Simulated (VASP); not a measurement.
Level of theory: PBE GGA, VASP's PBE PAW potentials (set 64) (plane waves; VASP 6.6.1).

VASP input:

**KPOINTS**
```
Automatic mesh
0
Gamma
5 5 3
0 0 0
```

INCAR:
```
# general
SYSTEM  = MgI2
PREC    = Accurate
ENCUT   = 400   # plane-wave cut-off (eV)
LREAL   = .FALSE.   # projection in real space or not
LASPH   = .TRUE.   # aspherical one-centre terms

# electronic loop
EDIFF   = 1E-6   # SCF stop (eV)
NELM    = 100   # most electronic steps
ALGO    = Normal   # blocked Davidson
LMAXMIX = 4   # l cut-off of mixed one-centre charges

# smearing
ISMEAR  = 0
SIGMA   = 0.05

# functional
GGA     = PE   # PBE

# ions
IBRION  = 2   # conjugate gradients
NSW     = 40   # most ionic steps
ISIF    = 2
EDIFFG  = -0.01   # ionic stop

# output
LWAVE   = .FALSE.
LCHARG  = .FALSE.
```

File POSCAR:
```
MgI2
1
    2.0750000000    -3.5940050000     0.0000000000
    2.0750000000     3.5940050000     0.0000000000
    0.0000000000     0.0000000000     6.8600000000
Mg I
1 2
Direct
  0.0219596345   0.0358716908   0.0000000000
  0.3333330000   0.6666670000   0.2420000000
  0.6666670000   0.3333330000   0.7580000000
```

POTCAR, in this order: Mg I (PBE.64 set). Program: vasp_std.

The run wrote:

File OUTCAR:
```
 ion  position               nearest neighbor table
   1  0.022  0.036  0.000-   2 2.81   3 2.85   3 2.88   2 2.96   2 2.98   3 3.02
   2  0.333  0.667  0.242-   1 2.81   1 2.96   1 2.98
   3  0.667  0.333  0.758-   1 2.85   1 2.88   1 3.02
  LATTYP: Found a hexagonal cell.
 ALAT       =     4.1499996313
 C/A-ratio  =     1.6530121950
 Subroutine PRICEL returns:
 Original cell was already a primitive cell.
 Subroutine GETGRP returns: Found  1 space group operations
The static configuration has the point symmetry C_1 .
The dynamic configuration has the point symmetry C_1 .
 Subroutine INISYM returns: Found  1 space group operations
 Subroutine IBZKPT returns following result:
 Found     38 irreducible k-points:

 Following reciprocal coordinates:
            Coordinates               Weight
  0.000000  0.000000  0.000000      1.000000
  0.200000 -0.000000  0.000000      2.000000
 -0.000000  0.200000  0.000000      2.000000
 -0.200000  0.200000  0.000000      2.000000
  0.400000 -0.000000  0.000000      2.000000
 -0.000000  0.400000  0.000000      2.000000
 -0.400000  0.400000  0.000000      2.000000
...
```

**OSZICAR**
```
       N       E                     dE             d eps       ncg     rms          rms(c)
DAV:   1     0.721786530723E+02    0.72179E+02   -0.50955E+03   912   0.845E+02
DAV:   2    -0.214248339720E+01   -0.74321E+02   -0.68187E+02  1288   0.139E+02
DAV:   3    -0.771127267139E+01   -0.55688E+01   -0.55458E+01  1156   0.456E+01
DAV:   4    -0.781642221415E+01   -0.10515E+00   -0.10513E+00  1204   0.793E+00
DAV:   5    -0.781790554254E+01   -0.14833E-02   -0.14832E-02  1172   0.921E-01    0.407E+00
DAV:   6    -0.769292581183E+01    0.12498E+00   -0.14801E-01   996   0.211E+00    0.280E+00
DAV:   7    -0.766922871698E+01    0.23697E-01   -0.14489E-01   992   0.215E+00    0.734E-01
DAV:   8    -0.766742553364E+01    0.18032E-02   -0.98973E-03  1068   0.608E-01    0.234E-01
DAV:   9    -0.766757636722E+01   -0.15083E-03   -0.91699E-04  1152   0.219E-01    0.914E-02
DAV:  10    -0.766756410906E+01    0.12258E-04   -0.29767E-05  1096   0.465E-02    0.386E-02
DAV:  11    -0.766757212468E+01   -0.80156E-05   -0.20710E-05  1040   0.343E-02    0.314E-02
DAV:  12    -0.766757261990E+01   -0.49522E-06   -0.11994E-06   808   0.735E-03
   1 F= -.76675726E+01 E0= -.76675726E+01  d E =-.766757E+01
       N       E                     dE             d eps       ncg     rms          rms(c)
DAV:   1    -0.767508781814E+01   -0.75157E-02   -0.14600E-01   924   0.232E+00    0.170E-01
DAV:   2    -0.767566054470E+01   -0.57273E-03   -0.61093E-03  1100   0.545E-01    0.395E-02
DAV:   3    -0.767564768641E+01    0.12858E-04   -0.65489E-05  1100   0.762E-02    0.278E-02
DAV:   4    -0.767564143537E+01    0.62510E-05   -0.33120E-05  1128   0.401E-02    0.933E-03
DAV:   5    -0.767564205724E+01   -0.62187E-06   -0.55940E-06  1048   0.157E-02
   2 F= -.76756421E+01 E0= -.76756421E+01  d E =-.806944E-02
       N       E                     dE             d eps       ncg     rms          rms(c)
DAV:   1    -0.768306150006E+01   -0.74201E-02   -0.13068E+00   916   0.693E+00    0.491E-01
DAV:   2    -0.768823600380E+01   -0.51745E-02   -0.54995E-02  1104   0.163E+00    0.124E-01
DAV:   3    -0.768813412705E+01    0.10188E-03   -0.58587E-04  1100   0.228E-01    0.873E-02
DAV:   4    -0.768809046486E+01    0.43662E-04   -0.29537E-04  1128   0.120E-01    0.284E-02
DAV:   5    -0.768809805550E+01   -0.75906E-05   -0.51147E-05  1052   0.474E-02    0.149E-02
DAV:   6    -0.768809910832E+01   -0.10528E-05   -0.14260E-06   876   0.108E-02    0.993E-03
DAV:   7    -0.768809900883E+01    0.99488E-07   -0.14988E-06   648   0.103E-02
   3 F= -.76880990E+01 E0= -.76880990E+01  d E =-.205264E-01
       N       E                     dE             d eps       ncg     rms          rms(c)
DAV:   1    -0.768838598138E+01   -0.28687E-03   -0.85549E-02   928   0.177E+00    0.123E-01
DAV:   2    -0.768872079875E+01   -0.33482E-03   -0.35572E-03  1100   0.416E-01    0.314E-02
DAV:   3    -0.768871415738E+01    0.66414E-05   -0.37642E-05  1092   0.579E-02    0.220E-02
DAV:   4    -0.768871092082E+01    0.32366E-05   -0.19245E-05  1124   0.307E-02    0.722E-03
DAV:   5    -0.768871130000E+01   -0.37918E-06   -0.33233E-06  1024   0.121E-02
   4 F= -.76887113E+01 E0= -.76887113E+01  d E =-.211387E-01
       N       E                     dE             d eps       ncg     rms          rms(c)
DAV:   1    -0.768871379344E+01   -0.28726E-05   -0.14237E-03   972   0.228E-01    0.181E-02
DAV:   2    -0.768871937415E+01   -0.55807E-05   -0.60238E-05  1092   0.541E-02    0.321E-03
DAV:   3    -0.768871928867E+01    0.85484E-07   -0.56873E-07   776   0.760E-03
   5 F= -.76887193E+01 E0= -.76887193E+01  d E =-.211467E-01
       N       E                     dE             d eps       ncg     rms          rms(c)
DAV:   1    -0.768925549306E+01   -0.53612E-03   -0.49169E-02   928   0.132E+00    0.935E-02
DAV:   2    -0.768943331967E+01   -0.17783E-03   -0.19820E-03  1116   0.310E-01    0.345E-02
DAV:   3    -0.768943026342E+01    0.30563E-05   -0.24552E-05  1092   0.449E-02    0.254E-02
DAV:   4    -0.768942899246E+01    0.12710E-05   -0.54123E-06  1132   0.176E-02    0.115E-02
DAV:   5    -0.768942945347E+01   -0.46101E-06   -0.16010E-06   772   0.934E-03
   6 F= -.76894295E+01 E0= -.76894295E+01  d E =-.710165E-03
       N       E                     dE             d eps       ncg     rms          rms(c)
DAV:   1    -0.768946760943E+01   -0.38617E-04   -0.76938E-02   932   0.165E+00    0.118E-01
DAV:   2    -0.768974584379E+01   -0.27823E-03   -0.31068E-03  1112   0.388E-01    0.414E-02
DAV:   3    -0.768974100529E+01    0.48385E-05   -0.38419E-05  1080   0.562E-02    0.305E-02
DAV:   4    -0.768973884942E+01    0.21559E-05   -0.83012E-06  1140   0.220E-02    0.136E-02
DAV:   5    -0.768973944525E+01   -0.59583E-06   -0.26819E-06   952   0.117E-02
   7 F= -.76897394E+01 E0= -.76897394E+01  d E =-.102016E-02
       N       E                     dE             d eps       ncg     rms          rms(c)
DAV:   1    -0.768973957530E+01   -0.72587E-06   -0.97351E-05   980   0.587E-02    0.285E-03
DAV:   2    -0.768973988490E+01   -0.30960E-06   -0.38673E-06  1076   0.137E-02
   8 F= -.76897399E+01 E0= -.76897399E+01  d E =-.102060E-02
       N       E                     dE             d eps       ncg     rms          rms(c)
DAV:   1    -0.768976324883E+01   -0.23674E-04   -0.23903E-03   968   0.295E-01    0.194E-02
DAV:   2    -0.768977142215E+01   -0.81733E-05   -0.99783E-05  1156   0.702E-02    0.601E-03
DAV:   3    -0.768977107210E+01    0.35005E-06   -0.18072E-06   780   0.126E-02
   9 F= -.76897711E+01 E0= -.76897711E+01  d E =-.311872E-04
```

File OUTCAR:
```
------------------------ aborting loop because EDIFF is reached ----------------------------------------
  FORCE on cell =-STRESS in cart. coord.  units (eV):
  Direction    XX          YY          ZZ          XY          YZ          ZX
  --------------------------------------------------------------------------------------
  Total        0.7436476      0.7466826      0.8228028     -0.0015105     -0.0164317     -0.0165966
  in kB       11.6446609     11.6921862     12.8841400     -0.0236525     -0.2573009     -0.2598833
  external PRESSURE =      12.0736624 kB  Pullay stress =       0.0000000 kB
  volume of cell :      102.32
      direct lattice vectors                 reciprocal lattice vectors
     2.075000000 -3.594005000  0.000000000     0.240963855 -0.139120563  0.000000000
     2.075000000  3.594005000  0.000000000     0.240963855  0.139120563  0.000000000
     0.000000000  0.000000000  6.860000000     0.000000000  0.000000000  0.145772595
 POSITION                                       TOTAL-FORCE (eV/Angst)
 -----------------------------------------------------------------------------------
      0.03932      0.01637      0.00014         0.002502      0.001087     -0.001987
      2.11826      1.21771      1.66883        -0.006847     -0.006099      0.000541
      2.11242     -1.18408      5.19104         0.004345      0.005011      0.001446
 -----------------------------------------------------------------------------------
    total drift:                                0.000066     -0.000005     -0.000661
  FREE ENERGIE OF THE ION-ELECTRON SYSTEM (eV)
  ---------------------------------------------------
  free  energy   TOTEN  =        -7.6897710721 eV

  energy  without entropy=       -7.6897710721  energy(sigma->0) =       -7.68977107

 reached required accuracy - stopping structural energy minimisation
```
(Selected blocks of OUTCAR.)

CONTCAR:
```
MgI2
   1.00000000000000
     2.0750000000000002   -3.5940050000000001    0.0000000000000000
     2.0750000000000002    3.5940050000000001    0.0000000000000000
     0.0000000000000000    0.0000000000000000    6.8600000000000003
  Mg              I
     1     2
Direct
     0.0071961125997404    0.0117521665178988    0.0000197260581435
     0.3410171988289061    0.6798330474816606    0.2432695260221998
     0.6737463230713535    0.3442864768004413    0.7567107479196568
```

### OUTCAR
```
 val. band max:        2.3444797091   @ k =   0.0000   0.0000   0.0000

 cond. band min:       5.8918632581   @ k =  -0.0000   0.4000   0.3333


 Fermi energy:         2.6140542764

 k-point     1 :       0.0000    0.0000    0.0000
  band No.  band energies     occupation
      1      -9.7477      2.00000
      2      -9.0334      2.00000
      3      -1.2193      2.00000
      4       1.8815      2.00000
      5       1.8826      2.00000
      6       2.2590      2.00000
      7       2.2704      2.00000
      8       2.3445      2.00000
      9       6.0332      0.00000
     10       7.1069      0.00000
     11       9.0241      0.00000
     12       9.0379      0.00000

 k-point     2 :       0.2000   -0.0000    0.0000
  band No.  band energies     occupation
      1      -9.5479      2.00000
      2      -8.9348      2.00000
      3      -0.9484      2.00000
      4       0.5859      2.00000
      5       1.1537      2.00000
      6       1.4749      2.00000
      7       2.1736      2.00000
      8       2.1916      2.00000
      9       6.9766      0.00000
     10       7.7250      0.00000
     11       8.7214      0.00000
     12       9.3745      0.00000

 k-point     3 :      -0.0000    0.2000    0.0000
  band No.  band energies     occupation
      1      -9.5477      2.00000
      2      -8.9351      2.00000
      3      -0.9478      2.00000
      4       0.5896      2.00000
      5       1.1558      2.00000
      6       1.4736      2.00000
      7       2.1694      2.00000
      8       2.1898      2.00000
      9       6.9734      0.00000
     10       7.7269      0.00000
     11       8.7222      0.00000
     12       9.3774      0.00000

 k-point     4 :      -0.2000    0.2000    0.0000
  band No.  band energies     occupation
      1      -9.5479      2.00000
      2      -8.9346      2.00000
      3      -0.9486      2.00000
      4       0.5846      2.00000
      5       1.1530      2.00000
      6       1.4753      2.00000
...
```

Unless said otherwise, spin-orbit coupling is left out, though it shifts the bands of the heavy elements here.

The compound is MgI2 in the 1T layered structure. In the starting cell atoms are displaced from their ideal sites. This run relaxes the ions in a fixed cell.
